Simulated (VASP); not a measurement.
# TiCl2 (Fm-3m) in VASP: further runs

TiCl2 is run at these levels: PBEsol+U; tasks: single point.

Everything below comes from runs of VASP 6.6.1. Logs are shortened: lines on timing, memory, paths and dates and some standing lists are left out, and cuts for length are marked.

### 1 The cell of the first run

The structure is cubic, space group Fm-3m (No. 225). The conventional cell has a = 6.117 Å, b = 6.117 Å, c = 6.117 Å, α = 90.00°, β = 90.00°, γ = 90.00°. Ti (site symmetry m-3m) has 8 Cl at 2.65 Å within 3.5 Å. Within 3.5 Å of Cl (site symmetry -43m) lie 4 Ti at 2.65 Å and 6 Cl at 3.06 Å.

### 2 Single point, PBEsol+U, collinear spin

The input, INCAR:

```
PREC = Accurate ; ENCUT = 500
EDIFF = 1E-6 ; ISMEAR = 0
SIGMA = 0.05 ; LREAL = False
LASPH = True ; NELM = 200
ALGO = Normal ; ISIF = 2
LWAVE = False ; LCHARG = False
ISPIN = 2 ; MAGMOM = 1 -1 0 0 0 0
LORBIT = 11 ; LMAXMIX = 4
LDAU = True ; LDAUTYPE = 2
LDAUL = 2 -1 ; LDAUU = 6 0
LDAUJ = 0 0 ; LDAUPRINT = 1
GGA = PS ; NBANDS = 39
GGA_COMPAT = False
```

The input, KPOINTS:

```
Automatic mesh
0
Gamma
  8 8 4
```

The input, POSCAR:

```
TiCl2
1.0
    0.0000000000      3.0585208701      3.0585208701
    3.0585208701      0.0000000000      3.0585208701
    6.1170417403      6.1170417403      0.0000000000
Ti Cl
2 4
Direct
    0.0000000000      1.0000000000      1.0000000000
    0.0000000000      1.0000000000      0.5000000000
    0.2500000000      0.2500000000      0.1250000000
    0.7500000000      0.7500000000      0.3750000000
    0.2500000000      0.2500000000      0.6250000000
    0.7500000000      0.7500000000      0.8750000000
```

Potentials or basis: VASP PAW PBE potentials, release 64 (Ti_sv, Cl).

Run with:

```bash
cat potpaw_PBE.64/Ti_sv/POTCAR potpaw_PBE.64/Cl/POTCAR > POTCAR
mpirun -np 1 vasp_std > vasp.out
```

OUTCAR:

```text
PREC = Accurate
   ENCUT = 500
   EDIFF = 1E-6
   ISMEAR = 0
   LREAL = False
   LASPH = True
   NELM = 200
   ISIF = 2
   ISPIN = 2
   LORBIT = 11
   GGA = PS

 ion  position               nearest neighbor table
   1  0.000  0.000  0.000-   6 2.65   6 2.65   3 2.65   3 2.65   3 2.65   6 2.65   5 2.65   4 2.65

   2  0.000  0.000  0.500-   4 2.65   4 2.65   5 2.65   5 2.65   4 2.65   5 2.65   3 2.65   6 2.65

   3  0.250  0.250  0.125-   1 2.65   1 2.65   1 2.65   2 2.65
   4  0.750  0.750  0.375-   2 2.65   2 2.65   2 2.65   1 2.65
   5  0.250  0.250  0.625-   2 2.65   2 2.65   2 2.65   1 2.65
   6  0.750  0.750  0.875-   1 2.65   1 2.65   1 2.65   2 2.65

  LATTYP: Found a trigonal (rhomboedric) cell.
 ALAT       =     7.4918154995
 COS(alpha) =     0.8333333333

  Lattice vectors:

 A1 = (   6.1170417403,   3.0585208702,  -3.0585208701)
 A2 = (   3.0585208702,   3.0585208702,  -6.1170417402)
 A3 = (   3.0585208702,   6.1170417403,  -3.0585208701)

Analysis of symmetry for initial positions (statically):
=====================================================================
 Subroutine PRICEL returns following result:

  LATTYP: Found a face centered cubic cell.
 ALAT       =     6.1170417402
[... 12 lines left out ...]
 Subroutine GETGRP returns: Found 12 space group operations
 (whereof 12 operations were pure point group operations)
 out of a pool of 12 trial point group operations.

The static configuration has the point symmetry D_3d.

Analysis of symmetry for dynamics (positions and initial velocities):
=====================================================================
 Subroutine PRICEL returns following result:

  LATTYP: Found a face centered cubic cell.
 ALAT       =     6.1170417402
[... 12 lines left out ...]
 Subroutine GETGRP returns: Found 12 space group operations
 (whereof 12 operations were pure point group operations)
 out of a pool of 12 trial point group operations.

The dynamic configuration has the point symmetry D_3d.

Analysis of structural, dynamic, and magnetic symmetry:
=====================================================================
 Subroutine PRICEL returns following result:

  LATTYP: Found a face centered cubic cell.
 ALAT       =     6.1170417402
[... 12 lines left out ...]
 Subroutine GETGRP returns: Found 12 space group operations
 (whereof 12 operations were pure point group operations)
 out of a pool of 12 trial point group operations.

The overall configuration has the point symmetry D_3d.

 Subroutine INISYM returns: Found 12 space group operations
 (whereof 12 operations are pure point group operations),
 and found     2 'primitive' translations

----------------------------------------------------------------------------------------

                                     Primitive cell

  volume of cell :      57.2222

  direct lattice vectors                    reciprocal lattice vectors
     0.000000000  3.058520870  3.058520870    -0.163477714  0.163477714  0.163477714
     3.058520870  0.000000000  3.058520870     0.163477714 -0.163477714  0.163477714
     3.058520870  3.058520870  0.000000000     0.163477714  0.163477714 -0.163477714

  length of vectors
     4.325401695  4.325401695  4.325401695     0.283151707  0.283151707  0.283151707

  position of ions in fractional coordinates (direct lattice)
     0.000000000  0.000000000  0.000000000
     0.250000000  0.250000000  0.250000000
     0.750000000  0.750000000  0.750000000

  ion indices of the primitive-cell ions
   primitive index   ion index
                 1           1
[... 162 lines left out ...]
  o =  0.0410  v =  0.0000  0.0000  0.0000  0.0000  0.0000 -0.0000  0.7071 -0.0000 -0.7071 -0.0021      0.0000  0.0000  0.0000  0.0000  0.0000  0.0000  0.0000  0.0000  0.0000  0.0000
  o =  0.0410  v =  0.0000  0.0000  0.0000  0.0000  0.0000  0.8165  0.4083  0.0021  0.4082 -0.0000      0.0000  0.0000  0.0000  0.0000  0.0000  0.0000  0.0000  0.0000  0.0000  0.0000
  o =  0.0509  v = -0.0000  0.7071  0.0000 -0.7071  0.0047  0.0000  0.0000  0.0000  0.0000  0.0000      0.0000  0.0000  0.0000  0.0000  0.0000  0.0000  0.0000  0.0000  0.0000  0.0000
  o =  0.0509  v = -0.8165 -0.4083  0.0047 -0.4082 -0.0000  0.0000  0.0000  0.0000  0.0000  0.0000      0.0000  0.0000  0.0000  0.0000  0.0000  0.0000  0.0000  0.0000  0.0000  0.0000
  o =  0.0510  v = -0.5774  0.5774  0.0000  0.5774  0.0000  0.0000  0.0000  0.0000  0.0000  0.0000      0.0000  0.0000  0.0000  0.0000  0.0000  0.0000  0.0000  0.0000  0.0000  0.0000
  o =  0.8394  v = -0.0038 -0.0019 -1.0000 -0.0019 -0.0000  0.0000  0.0000  0.0000  0.0000  0.0000      0.0000  0.0000  0.0000  0.0000  0.0000  0.0000  0.0000  0.0000  0.0000  0.0000
  o =  0.8394  v =  0.0000 -0.0033 -0.0000  0.0033  1.0000  0.0000  0.0000  0.0000  0.0000  0.0000      0.0000  0.0000  0.0000  0.0000  0.0000  0.0000  0.0000  0.0000  0.0000  0.0000

atom =   2  type =  1  l = 2

 onsite density matrix

spin component  1

  0.0410  0.0000  0.0001  0.0000  0.0000
  0.0000  0.0410  0.0000 -0.0000 -0.0001
  0.0001  0.0000  0.0062  0.0000  0.0000
  0.0000 -0.0000  0.0000  0.0410  0.0001
  0.0000 -0.0001  0.0000  0.0001  0.0062

spin component  2

  0.0510 -0.0000  0.0030 -0.0000  0.0000
 -0.0000  0.0510  0.0015  0.0000 -0.0026
  0.0030  0.0015  0.8394  0.0015 -0.0000
 -0.0000  0.0000  0.0015  0.0510  0.0026
  0.0000 -0.0026 -0.0000  0.0026  0.8394

 occupancies and eigenvectors

  o =  0.0062  v = -0.0018 -0.0009  1.0000 -0.0009 -0.0000  0.0000  0.0000  0.0000  0.0000  0.0000      0.0000  0.0000  0.0000  0.0000  0.0000  0.0000  0.0000  0.0000  0.0000  0.0000
  o =  0.0062  v = -0.0000  0.0015  0.0000 -0.0015  1.0000  0.0000  0.0000  0.0000  0.0000  0.0000      0.0000  0.0000  0.0000  0.0000  0.0000  0.0000  0.0000  0.0000  0.0000  0.0000
  o =  0.0410  v =  0.5774 -0.5774 -0.0000 -0.5774  0.0000  0.0000  0.0000  0.0000  0.0000  0.0000      0.0000  0.0000  0.0000  0.0000  0.0000  0.0000  0.0000  0.0000  0.0000  0.0000
  o =  0.0410  v =  0.0001  0.7071  0.0000 -0.7071 -0.0021  0.0000  0.0000  0.0000  0.0000  0.0000      0.0000  0.0000  0.0000  0.0000  0.0000  0.0000  0.0000  0.0000  0.0000  0.0000
  o =  0.0410  v = -0.8165 -0.4082 -0.0021 -0.4083 -0.0000  0.0000  0.0000  0.0000  0.0000  0.0000      0.0000  0.0000  0.0000  0.0000  0.0000  0.0000  0.0000  0.0000  0.0000  0.0000
  o =  0.0509  v =  0.0000  0.0000  0.0000  0.0000  0.0000 -0.0001 -0.7071  0.0000  0.7071 -0.0047      0.0000  0.0000  0.0000  0.0000  0.0000  0.0000  0.0000  0.0000  0.0000  0.0000
  o =  0.0509  v =  0.0000  0.0000  0.0000  0.0000  0.0000 -0.8165 -0.4082  0.0047 -0.4083  0.0000      0.0000  0.0000  0.0000  0.0000  0.0000  0.0000  0.0000  0.0000  0.0000  0.0000
  o =  0.0510  v =  0.0000  0.0000  0.0000  0.0000  0.0000  0.5774 -0.5774 -0.0000 -0.5774  0.0000      0.0000  0.0000  0.0000  0.0000  0.0000  0.0000  0.0000  0.0000  0.0000  0.0000
  o =  0.8394  v =  0.0000  0.0000  0.0000  0.0000  0.0000 -0.0038 -0.0019 -1.0000 -0.0019 -0.0000      0.0000  0.0000  0.0000  0.0000  0.0000  0.0000  0.0000  0.0000  0.0000  0.0000
  o =  0.8394  v =  0.0000  0.0000  0.0000  0.0000  0.0000  0.0000 -0.0033 -0.0000  0.0033  1.0000      0.0000  0.0000  0.0000  0.0000  0.0000  0.0000  0.0000  0.0000  0.0000  0.0000

 number of electron      51.9999989 magnetization      -0.0000000

 Free energy of the ion-electron system (eV)
  ---------------------------------------------------
  ext. energy  EPLUGINS =         0.00000000
  ---------------------------------------------------
  free energy    TOTEN  =       -27.70101651 eV

  energy without entropy =      -27.70101651  energy(sigma->0) =      -27.70101651

 E-fermi :   5.2762     XC(G=0): -10.1725

 val. band max:        4.9429824427   @ k =  -0.2500   0.2500   0.0000
 cond. band min:       8.8631152555   @ k =   0.5000   0.0000   0.0000
 fundamental gap:      3.9201328128
 Fermi energy:         5.2762383531

 spin component 1

 k-point     1 :       0.0000    0.0000    0.0000
  band No.  band energies     occupation
      1     -51.0119      1.00000
      2     -49.4095      1.00000
      3     -27.4327      1.00000
      4     -27.4187      1.00000
      5     -27.4187      1.00000
      6     -25.8391      1.00000
[... 1961 lines left out ...]
     37      12.3255      0.00000
     38      12.7692      0.00000

 [... further k-points ...]

 [bands above 38 left out]

------------------------ aborting loop because EDIFF is reached ----------------------------------------

  FORCE on cell =-STRESS in cart. coord.  units (eV):
  Direction    XX          YY          ZZ          XY          YZ          ZX
  --------------------------------------------------------------------------------------
  -------------------------------------------------------------------------------------
  Total        5.6148309      5.6148309      5.6148309      0.0331054     -0.0331054     -0.0331054
  in kB       78.6054984     78.6054984     78.6054984      0.4634633     -0.4634633     -0.4634633
  external PRESSURE =      78.6054984 kB  Pullay stress =       0.0000000 kB

 VOLUME and BASIS-vectors are now :
 -----------------------------------------------------------------------------
  energy-cutoff  :      500.00
  volume of cell :      114.44
      direct lattice vectors                 reciprocal lattice vectors
     0.000000000  3.058520870  3.058520870    -0.163477714  0.163477714  0.163477714
     3.058520870  0.000000000  3.058520870     0.163477714 -0.163477714  0.163477714
     6.117041740  6.117041740  0.000000000     0.081738857  0.081738857 -0.081738857

 POSITION                                       TOTAL-FORCE (eV/Angst)
 -----------------------------------------------------------------------------------
      0.00000      0.00000      0.00000         0.000000     -0.000000      0.000000
      3.05852      3.05852      0.00000         0.000000     -0.000000      0.000000
      1.52926      1.52926      1.52926        -0.006931     -0.006931      0.006931
      4.58778      4.58778      4.58778         0.006931      0.006931     -0.006931
      4.58778      4.58778      1.52926        -0.006931     -0.006931      0.006931
      7.64630      7.64630      4.58778         0.006931      0.006931     -0.006931
 -----------------------------------------------------------------------------------
    total drift:                                0.000000      0.000000      0.000000

  FREE ENERGIE OF THE ION-ELECTRON SYSTEM (eV)
  ---------------------------------------------------
  free  energy   TOTEN  =       -27.7010165076 eV

  energy  without entropy=      -27.7010165076  energy(sigma->0) =      -27.70101651

 total charge

# of ion       s       p       d       tot
------------------------------------------
    1        2.101   6.046   1.951  10.098
    2        2.101   6.046   1.951  10.098
    3        1.589   3.581   0.000   5.170
    4        1.589   3.581   0.000   5.170
    5        1.589   3.581   0.000   5.170
    6        1.589   3.581   0.000   5.170
--------------------------------------------------
tot         10.559  26.417   3.901  40.877

 magnetization (x)

# of ion       s       p       d       tot
------------------------------------------
    1        0.011   0.010   1.686   1.706
    2       -0.011  -0.010  -1.686  -1.706
    3       -0.001  -0.011   0.000  -0.011
    4        0.001   0.011   0.000   0.011
    5        0.001   0.011   0.000   0.011
    6       -0.001  -0.011   0.000  -0.011
--------------------------------------------------
tot          0.000   0.000   0.000   0.000
```

It took 14 min on 1 thread of Intel Xeon 8259CL, shared host; peak memory 0.38 GiB.

Results:

```
Free energy                                           : -27.7010 eV
Pressure                                              : 7.9 GPa
Band gap on the k mesh                                : 3.92 eV
Net moment                                            : 0.00 μB per cell
Site moments                                          : Ti +1.71, -1.71; Cl -0.01, +0.01 (each value once) μB
Valence electrons inside the program's atomic spheres : Ti 10.10; Cl 5.17
```

Eigenvalues of the final occupation matrices:
```csv
site,spin,trace,eigenvalues
site 1 d,1,1.83,0.05 0.05 0.05 0.84 0.84
site 1 d,2,0.14,0.01 0.01 0.04 0.04 0.04
site 2 d,1,0.14,0.01 0.01 0.04 0.04 0.04
site 2 d,2,1.83,0.05 0.05 0.05 0.84 0.84
```

Caveat: the cell stands under pressure; the PAW data sets were made with another functional, which shifts forces and pressure a little.

### 3 Single point, PBEsol+U, collinear spin

The input, INCAR:

```
PREC     = Accurate       # precision mode
ENCUT    = 520            # plane-wave cutoff, eV
EDIFF    = 1E-6           # SCF threshold, eV
ISMEAR   = 0              # smearing method
SIGMA    = 0.05           # smearing width, eV
LREAL    = False          # projectors in reciprocal space
LASPH    = True           # aspherical terms in the spheres
NELM     = 150            # most SCF steps
ALGO     = Normal         # electronic algorithm
ISIF     = 2              # what is computed and relaxed
LWAVE    = False          # write WAVECAR
LCHARG   = True           # write CHGCAR
ISPIN    = 2              # spin polarisation
MAGMOM   = 1 -1 0 0 0 0   # initial moments
LORBIT   = 11             # projections on sites
LMAXMIX  = 4              # l up to which the mixer works
LDAU     = True           # DFT+U
LDAUTYPE = 2            
LDAUL    = 2 -1           # shell
LDAUU    = 2 0            # U, eV
LDAUJ    = 0 0          
LDAUPRINT= 1            
GGA      = PS             # functional
LELF     = True           # ELF
LVHAR    = True         
NBANDS   = 39             # bands
```

KPOINTS is that of step 2.

POSCAR is that of step 2.

Potentials or basis: VASP PAW PBE potentials, release 64 (Ti_sv, Cl).

Run with:

```bash
cat potpaw_PBE.64/Ti_sv/POTCAR potpaw_PBE.64/Cl/POTCAR > POTCAR
mpirun -np 1 vasp_std > vasp.out
```

OUTCAR:

```text
PREC = Accurate
   ENCUT = 520
   EDIFF = 1E-6
   ISMEAR = 0
   LREAL = False
   LASPH = True
   NELM = 150
   ISIF = 2
   ISPIN = 2
   LORBIT = 11
   GGA = PS

 ion  position               nearest neighbor table
   1  0.000  0.000  0.000-   6 2.65   6 2.65   3 2.65   3 2.65   3 2.65   6 2.65   5 2.65   4 2.65

   2  0.000  0.000  0.500-   4 2.65   4 2.65   5 2.65   5 2.65   4 2.65   5 2.65   3 2.65   6 2.65

   3  0.250  0.250  0.125-   1 2.65   1 2.65   1 2.65   2 2.65
   4  0.750  0.750  0.375-   2 2.65   2 2.65   2 2.65   1 2.65
   5  0.250  0.250  0.625-   2 2.65   2 2.65   2 2.65   1 2.65
   6  0.750  0.750  0.875-   1 2.65   1 2.65   1 2.65   2 2.65

  LATTYP: Found a trigonal (rhomboedric) cell.
 ALAT       =     7.4918154995
[... 2325 lines left out ...]
      0.00000      0.00000      0.00000        -0.000000     -0.000000     -0.000000
      3.05852      3.05852      0.00000        -0.000000     -0.000000     -0.000000
      1.52926      1.52926      1.52926        -0.016761     -0.016761      0.016761
      4.58778      4.58778      4.58778         0.016761      0.016761     -0.016761
      4.58778      4.58778      1.52926        -0.016761     -0.016761      0.016761
      7.64630      7.64630      4.58778         0.016761      0.016761     -0.016761
 -----------------------------------------------------------------------------------
    total drift:                                0.000000      0.000000      0.000000

  FREE ENERGIE OF THE ION-ELECTRON SYSTEM (eV)
  ---------------------------------------------------
  free  energy   TOTEN  =       -30.2134744088 eV

  energy  without entropy=      -30.2134744088  energy(sigma->0) =      -30.21347441

 total charge

# of ion       s       p       d       tot
------------------------------------------
    1        2.102   6.044   1.964  10.110
    2        2.102   6.044   1.964  10.110
    3        1.589   3.547   0.000   5.137
    4        1.589   3.547   0.000   5.137
    5        1.589   3.547   0.000   5.137
    6        1.589   3.547   0.000   5.137
--------------------------------------------------
tot         10.561  26.278   3.927  40.766

 magnetization (x)

# of ion       s       p       d       tot
------------------------------------------
    1        0.011   0.010   1.594   1.614
    2       -0.011  -0.010  -1.594  -1.614
    3       -0.001  -0.014   0.000  -0.015
    4        0.001   0.014   0.000   0.015
    5        0.001   0.014   0.000   0.015
    6       -0.001  -0.014   0.000  -0.015
--------------------------------------------------
tot          0.000   0.000  -0.000  -0.000
```

stdout:

```text
POSCAR found type information on POSCAR TiCl
 POSCAR found :  2 types and       6 ions
 scaLAPACK will be used
 -----------------------------------------------------------------------------
|                                                                             |
|                                                                             |
|     You enforced a specific xc type in the INCAR file but a different       |
[... 22 lines left out ...]
 -----------------------------------------------------------------------------

 POSCAR, INCAR and KPOINTS ok, starting setup
 FFT: planning ... GRIDC
 FFT: planning ... GRID_SOFT
 FFT: planning ... GRID
 WAVECAR not read
 entering main loop
```

Wall time 4.5 min (1 thread of Intel Xeon 8481C, shared host); peak memory 0.43 GiB.

Results:

```
Free energy                                           : -30.2135 eV
Pressure                                              : 3.0 GPa
Band gap on the k mesh                                : 2.02 eV
Net moment                                            : 0.00 μB per cell
Site moments                                          : Ti +1.61, -1.61; Cl -0.01, +0.01 (each value once) μB
Valence electrons inside the program's atomic spheres : Ti 10.11; Cl 5.14
```

Eigenvalues of the final occupation matrices:
```tsv
site	spin	trace	eigenvalues
site 1 d	1	1.79	0.07 0.07 0.07 0.79 0.79
site 1 d	2	0.19	0.01 0.01 0.06 0.06 0.06
site 2 d	1	0.19	0.01 0.01 0.06 0.06 0.06
site 2 d	2	1.79	0.07 0.07 0.07 0.79 0.79
```

Caveat: the cell stands under pressure; the PAW data sets were made with another functional, which shifts forces and pressure a little.
